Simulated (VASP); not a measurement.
VASP runs on Cd₂SrP₂ (space group P-3m1) share one base input (LDA (Ceperley-Alder, Perdew-Zunger), plane waves, VASP's LDA PAW potentials (set 64)) and change the settings named in each case.

### INCAR
```
ALGO = Normal
EDIFF = 1E-6
ENCUT = 300
ISIF = 2
ISMEAR = -1
LASPH = T
LCHARG = F
LMAXMIX = 4
LREAL = F
LWAVE = F
NELM = 100
PREC = Accurate
SIGMA = 0.01
SYSTEM = Sr(CdP)2
```

### KPOINTS
```
K-points
0
gamma
5 5 3
```

POSCAR:
```
Sr(CdP)2
4.2949990
  1.0000000000   0.0000000000   0.0000000000
 -0.5000001164   0.8660253472   0.0000000000
  0.0000000000   0.0000000000   1.6771410191
Sr Cd P
1 2 2
Direct
  0.0000000000   0.0000000000   0.0000000000
  0.3333330000   0.6666670000   0.6348700000
  0.6666670000   0.3333330000   0.3651300000
  0.6666670000   0.3333330000   0.7456700000
  0.3333330000   0.6666670000   0.2543300000
```

POTCAR, in this order: Sr_sv Cd P (LDA.64 set). Program: vasp_std.

```
change                                                                                                                                                  E(σ→0) (eV/atom)  pressure (GPa)
------------------------------------------------------------------------------------------------------------------------------------------------------  ----------------  --------------
base run                                                                                                                                                         -4.0185           -1.55
GGA = PS, POTCAR Sr_sv Cd P (PBE.64 set)                                                                                                                         -3.7559               …
GGA_COMPAT = .FALSE., LNONCOLLINEAR = .TRUE., LSORBIT = .TRUE., MAGMOM = 0.0 0.0 0.0 0.0 0.0 0.0 0.0 0.0 0.0 0.0 0.0 0.0 0.0 0.0 0.0, program vasp_ncl           -4.0505           -1.60
KPOINTS 3×3×2 Γ-centred mesh                                                                                                                                     -3.9618               …
```

Q: What belongs in the gaps?

A: 
- GGA = PS, POTCAR Sr_sv Cd P (PBE.64 set), pressure (GPa): 0.64
- KPOINTS 3×3×2 Γ-centred mesh, pressure (GPa): -1.46

Energies of different potentials or functionals have different zeros.  At 300 eV the pressure can carry a Pulay error.

Left out are runs that ran out of time, are held back, or changed the cell or the kind of run, fixed moments of cells without a moment, rows past the twelfth, gaps on odd meshes, pressures of charged cells and columns that move by less than the noise.

The structure comes from a computed database's Cd2SrP2 entry (P-3m1); how it stands against other phases isn't given here. The cell was not relaxed at this level, its lattice was scaled by up to 2.5 %.
